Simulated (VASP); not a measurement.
Given:

```
CELL_PARAMETERS angstrom
      4.69327    -8.12898     0.00000
      4.69327     8.12898     0.00000
      0.00000     0.00000    10.01920
ATOMIC_POSITIONS crystal
  Al 0.22222 0.11111 0.25000
  Al 0.11111 0.22222 0.00000
  Al 0.22470 0.11198 0.75319
  Al 0.11768 0.22463 0.50333
  Al 0.22222 0.44444 0.25000
  Al 0.11111 0.55556 0.00000
  Al 0.22416 0.45255 0.75381
  Al 0.11111 0.55556 0.50000
  Al 0.22222 0.77778 0.25000
  Al 0.11111 0.88889 0.00000
  Al 0.22222 0.77778 0.75000
  Al 0.11111 0.88889 0.50000
  Al 0.55556 0.11111 0.25000
  Al 0.44444 0.22222 0.00000
  Al 0.55556 0.11111 0.75000
  Al 0.44212 0.21997 0.49674
  Al 0.55556 0.44444 0.25000
  Al 0.44444 0.55556 0.00000
  Al 0.55054 0.43887 0.75361
  Al 0.44926 0.55508 0.49795
  Al 0.55556 0.77778 0.25000
  Al 0.44444 0.88889 0.00000
  Al 0.55556 0.77778 0.75000
  Al 0.44444 0.88889 0.50000
  Al 0.88889 0.11111 0.25000
  Al 0.77778 0.22222 0.00000
  Al 0.88889 0.11111 0.75000
  Al 0.77778 0.22222 0.50000
  Al 0.88889 0.44444 0.25000
  Al 0.77778 0.55556 0.00000
  Al 0.88889 0.44444 0.75000
  Al 0.77778 0.55556 0.50000
  Al 0.88889 0.77778 0.25000
  Al 0.77778 0.88889 0.00000
  Al 0.88889 0.77778 0.75000
  Al 0.77778 0.88889 0.50000
  N  0.22395 0.11720 0.43678
  N  0.11111 0.22222 0.19100
  N  0.22222 0.11111 0.94100
  N  0.11005 0.22462 0.69094
  N  0.21737 0.44466 0.43711
  N  0.11111 0.55556 0.19100
  N  0.22222 0.44444 0.94100
  N  0.11111 0.55556 0.69100
  N  0.22222 0.77778 0.44100
  N  0.11111 0.88889 0.19100
  N  0.22222 0.77778 0.94100
  N  0.11111 0.88889 0.69100
  N  0.55556 0.11111 0.44100
  N  0.44444 0.22222 0.19100
  N  0.55556 0.11111 0.94100
  N  0.44638 0.22621 0.69165
  N  0.55643 0.44045 0.44584
  N  0.44444 0.55556 0.19100
  N  0.55556 0.44444 0.94100
  N  0.44931 0.55994 0.68641
  N  0.55556 0.77778 0.44100
  N  0.44444 0.88889 0.19100
  N  0.55556 0.77778 0.94100
  N  0.44444 0.88889 0.69100
  N  0.88889 0.11111 0.44100
  N  0.77778 0.22222 0.19100
  N  0.88889 0.11111 0.94100
  N  0.77778 0.22222 0.69100
  N  0.88889 0.44444 0.44100
  N  0.77778 0.55556 0.19100
  N  0.88889 0.44444 0.94100
  N  0.77778 0.55556 0.69100
  N  0.88889 0.77778 0.44100
  N  0.77778 0.88889 0.19100
  N  0.88889 0.77778 0.94100
  N  0.77778 0.88889 0.69100
  H  0.32961 0.33202 0.60204
```
Cell charge +2.

Level of theory: PBE GGA, VASP's PBE PAW potentials (set 64) (plane waves; VASP). Run with PREC = Normal, LREAL = Auto, ISYM = 0, NELECT = 287.0, EDIFF = 1E-5, 400 eV cut-off, 1×1×1 Γ-centred mesh, Gaussian smearing of 0.050 eV, potentials Al N H. Starting moments (MAGMOM): 73*0.0137. The cell's moment is fixed (NUPDOWN = 1).

At this cut-off the stress carries a Pulay error, which pulls relaxed volumes low. The cell is charged, with a uniform compensating background. The supercell is sampled at Γ alone, which is coarse: total energies, pressure and levels can be off, energies of defects by several tenths of an eV.

Problem. The ions are relaxed. Predict the relaxed structure.

Solution. 
```
CELL_PARAMETERS angstrom
      4.69327    -8.12898     0.00000
      4.69327     8.12898     0.00000
      0.00000     0.00000    10.01920
ATOMIC_POSITIONS crystal
  Al 0.22417 0.11073 0.24743
  Al 0.11347 0.22355 0.00163
  Al 0.22617 0.09989 0.75720
  Al 0.10743 0.22056 0.48094
  Al 0.22419 0.44704 0.24742
  Al 0.11134 0.55754 0.00120
  Al 0.22616 0.45988 0.75717
  Al 0.11146 0.55632 0.49811
  Al 0.22403 0.77880 0.24954
  Al 0.11135 0.88744 0.00120
  Al 0.22382 0.77871 0.74913
  Al 0.11143 0.88877 0.49811
  Al 0.55720 0.11184 0.24850
  Al 0.44747 0.22339 0.00031
  Al 0.55845 0.11214 0.74828
  Al 0.44517 0.22208 0.49754
  Al 0.55669 0.44517 0.24914
  Al 0.44746 0.55768 0.00030
  Al 0.55647 0.44503 0.75021
  Al 0.44521 0.55680 0.49754
  Al 0.55720 0.77899 0.24848
  Al 0.44635 0.88999 0.99869
  Al 0.55843 0.77990 0.74827
  Al 0.44545 0.88955 0.49845
  Al 0.88780 0.11070 0.24663
  Al 0.78007 0.22377 0.99792
  Al 0.88830 0.11095 0.74823
  Al 0.77806 0.22344 0.49763
  Al 0.88966 0.44513 0.24876
  Al 0.77854 0.55608 0.99949
  Al 0.88921 0.44612 0.74933
  Al 0.77794 0.55579 0.49828
  Al 0.88967 0.77815 0.24878
  Al 0.78007 0.88994 0.99794
  Al 0.88920 0.77669 0.74932
  Al 0.77804 0.88831 0.49765
  N  0.22254 0.11103 0.43992
  N  0.11206 0.22283 0.19329
  N  0.22349 0.11080 0.94447
  N  0.12649 0.23007 0.68655
  N  0.22258 0.44517 0.43988
  N  0.11193 0.55693 0.19195
  N  0.22349 0.44632 0.94446
  N  0.11070 0.55738 0.69094
  N  0.22342 0.77854 0.44174
  N  0.11192 0.88859 0.19197
  N  0.22394 0.77879 0.94109
  N  0.11070 0.88694 0.69095
  N  0.55624 0.11160 0.44119
  N  0.44625 0.22307 0.19150
  N  0.55779 0.11229 0.94014
  N  0.44342 0.22172 0.69145
  N  0.55541 0.44454 0.44168
  N  0.44626 0.55681 0.19148
  N  0.55625 0.44494 0.94159
  N  0.44339 0.55527 0.69142
  N  0.55627 0.77832 0.44118
  N  0.44595 0.88979 0.19097
  N  0.55777 0.77912 0.94013
  N  0.44621 0.88992 0.69098
  N  0.88597 0.10981 0.43910
  N  0.77904 0.22315 0.18972
  N  0.89394 0.11381 0.93776
  N  0.78220 0.22400 0.69009
  N  0.88948 0.44507 0.44106
  N  0.77858 0.55610 0.19147
  N  0.89026 0.44581 0.94104
  N  0.77705 0.55534 0.69092
  N  0.88945 0.77806 0.44107
  N  0.77906 0.88951 0.18972
  N  0.89028 0.77809 0.94102
  N  0.78217 0.89179 0.69011
  H  0.24657 0.29000 0.65066
```
Cell charge +2. The cell ends with 1.00 μB, on the first 30 sites 0.00 0.00 0.00 0.00 0.00 0.00 0.00 0.00 0.00 0.00 0.00 0.00 0.00 0.00 0.00 0.00 0.00 0.00 0.00 0.00 0.00 0.00 0.00 0.00 0.00 0.00 0.00 0.00 0.00 0.00 μB.

Problem. How much energy does the relaxation gain?

Solution. The energy (σ→0) changes by -40.1 meV/atom, in 48 ionic steps.

| step | E(σ→0) (eV) | max force (eV/Å) | pressure (GPa) | volume (Å³) |
|---|---|---|---|---|
| 1 | -545.7766 | 2.671 | -6.66 | 764.49 |
| 2 | -546.3846 | 1.568 | -6.81 | 764.49 |
| 3 | -546.4597 | 1.456 | -6.86 | 764.49 |
| 4 | -546.6527 | 1.594 | -6.91 | 764.49 |
| 5 | -546.6899 | 1.651 | -6.90 | 764.49 |
| 6 | -546.8335 | 1.677 | -6.92 | 764.49 |
| 7 | -547.1423 | 1.515 | -6.94 | 764.49 |
| 8 | -546.6786 | 2.015 | -6.73 | 764.49 |
| 9 | -547.1855 | 1.447 | -6.92 | 764.49 |
| 10 | -547.4624 | 1.861 | -6.90 | 764.49 |
| 11 | -547.6066 | 2.469 | -6.78 | 764.49 |
| 12 | -547.8149 | 2.684 | -6.68 | 764.49 |
| 13 | -547.8423 | 3.568 | -6.14 | 764.49 |
| 14 | -547.9854 | 2.188 | -6.51 | 764.49 |
| 15 | -548.0040 | 1.518 | -6.40 | 764.49 |
| 16 | -548.1874 | 1.356 | -6.39 | 764.49 |
| 17 | -548.2956 | 2.169 | -6.31 | 764.49 |
| 18 | -548.4308 | 1.134 | -6.46 | 764.49 |
| 19 | -548.4408 | 1.509 | -6.50 | 764.49 |
| 20 | -548.5299 | 0.988 | -6.49 | 764.49 |
| 21 | -548.5522 | 0.604 | -6.46 | 764.49 |
| 22 | -548.5958 | 0.466 | -6.44 | 764.49 |
| 23 | -548.6014 | 0.606 | -6.43 | 764.49 |
| 24 | -548.6157 | 0.606 | -6.49 | 764.49 |
| 25 | -548.6160 | 0.472 | -6.48 | 764.49 |

The cell is a supercell with a defect, built from AlN (wurtzite): H_i, charge +2.
